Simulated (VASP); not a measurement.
## KVF3 (space group Pm-3m): computed properties

Calculation: r2SCAN meta-GGA, VASP's PBE PAW potentials (set 64) (plane waves; VASP).

```json
{
 "space_group": "Pm-3m (221)",
 "cell": "a = b = c = 4.132 Å, α = β = γ = 90.00°",
 "volume_per_atom": "14.11 Å³/atom",
 "band gap (over mesh and band path)": "1.58 eV",
 "smallest direct gap (over mesh and band path)": "2.38 eV",
 "cell_moment": "3.00 μB",
 "band_edge_character": "indirect, R to Γ",
 "density": "3.46 g/cm³"
}
```

```
KVF3
1.0
    4.13159     0.00000     0.00000
    0.00000     4.13159     0.00000
    0.00000     0.00000     4.13159
K V F
1 1 3
Direct
  0.00000   0.00000   0.00000
  0.50000   0.50000   0.50000
  0.00000   0.50000   0.50000
  0.50000   0.00000   0.50000
  0.50000   0.50000   0.00000
```

The run has a spin-polarised start. With one V per cell, the order is ferromagnetic. Other spin orders were not tried in this run.

The structure comes from a computed database's KVF3 entry (Pm-3m); how it stands against other phases isn't given here. It was relaxed first. Symmetry was kept, so distortions that lower it aren't found.
